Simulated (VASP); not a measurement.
# AlICl₂: constrained RPA: how the levels kept from screening move one pair's Coulomb integrals

AlICl₂, molecule in box, 4 atoms in the cell. PBE, constrained RPA for the effective Coulomb interaction; PAW potentials Cl_GW, Al_GW, I_GW (PBE set).

Room added around the molecule (Å): 8; Target states: HOMO and LUMO; Empty bands asked for: 389; Cutoff of the response function (eV): 80.

## Input

INCAR.step1:
```
SYSTEM = AlICl2
ENCUT    = 350            ! plane-wave cutoff, eV
PREC     = Accurate       ! precision mode
ISMEAR   = -1             ! smearing method
SIGMA    = 0.02           ! smearing width, eV
LASPH    = .True.         ! aspherical terms in the spheres
EDIFF    = 1E-7           ! SCF threshold, eV
GGA      = PE             ! functional
ALGO     = Normal         ! electronic algorithm
NELM     = 150            ! most SCF steps
LWAVE    = .True.         ! write WAVECAR
LCHARG   = .False.        ! write CHGCAR
```

INCAR.step2, as INCAR.step1 but for:
```
- NELM = 150
+ NELM = 40
+ NELMIN = 12
+ NBANDS = 401
+ LOPTICS = .True.
```

INCAR.step3:
```
SYSTEM = AlICl2
ENCUT    = 350            ! plane-wave cutoff, eV
PREC     = Accurate       ! precision mode
ISMEAR   = -1             ! smearing method
SIGMA    = 0.02           ! smearing width, eV
LASPH    = .True.         ! aspherical terms in the spheres
GGA      = PE             ! functional
ALGO     = CRPA           ! electronic algorithm
NBANDS   = 404            ! bands
ENCUTGW  = 80             ! cutoff of the response function
PRECFOCK = Fast         
LOCALIZED_BASIS= BLOCH        
LWAVE    = .False.        ! write WAVECAR
LCHARG   = .False.        ! write CHGCAR
NTARGET_STATES= 12 13         
```

INCAR.step4, as INCAR.step3 but for:
```
+ NCRPA_BANDS = 12 13
```

INCAR.step5 to INCAR.step6 change the same tag again: NCRPA_BANDS = 11 12 13 14, 10 11 12 13 14 15.

KPOINTS:
```
k-points
0
Gamma
  1 1 1
```

POSCAR:
```
AlICl2
1.0
   10.2400000000      0.0000000000      0.0000000000
    0.0000000000     11.3400000000      0.0000000000
    0.0000000000      0.0000000000     11.1300000000
Cl Al I
2 1 1
Direct
    0.6091894500      0.5794620800      0.6404357600
    0.5805371100      0.3527072300      0.4185489700
    0.5334765700      0.5205908200      0.4783782600
    0.3908105500      0.6472927700      0.3595642400
```

Commands (each step's output is kept before the next begins):
```
cat potpaw_PBE.64/Cl_GW/POTCAR potpaw_PBE.64/Al_GW/POTCAR potpaw_PBE.64/I_GW/POTCAR > POTCAR
cp INCAR.step1 INCAR
mpirun -np 4 vasp_std > vasp.out
cp INCAR.step2 INCAR
mpirun -np 4 vasp_std > vasp.out
cp INCAR.step3 INCAR
mpirun -np 4 vasp_std > vasp.out
rm WFULL*.tmp
cp INCAR.step4 INCAR
mpirun -np 4 vasp_std > vasp.out
rm WFULL*.tmp
cp INCAR.step5 INCAR
mpirun -np 4 vasp_std > vasp.out
rm WFULL*.tmp
cp INCAR.step6 INCAR
mpirun -np 4 vasp_std > vasp.out
```

## Result

- Smallest screened Coulomb mean in the table (eV): 5.59
- Largest (eV): 5.63

The same integrals with different levels kept from screening:

| Transitions left out of the screening | Number of target states | Screened Coulomb mean (eV) | Screened exchange between states (eV) | Bare exchange between states (eV) |
|---|---|---|---|---|
| nothing | 2 | 5.59 | 0.10 | 0.16 |
| HOMO and LUMO (bands 12 to 13) | 2 | 5.59 | 0.11 | 0.16 |
| HOMO-1 to LUMO+1 (bands 11 to 14) | 2 | 5.62 | 0.11 | 0.16 |
| HOMO-2 to LUMO+2 (bands 10 to 15) | 2 | 5.63 | 0.12 | 0.16 |

Target levels:

| Band | Energy (eV) | Occupation |
|---|---|---|
| 12 | -6.37 | 1.00 |
| 13 | -1.76 | 0.00 |

VASP 6.6.1 took 174 s on 4 cores (Intel Xeon Platinum 8259CL @ 2.50GHz (Skylake/Cascade Lake)), a shared host.
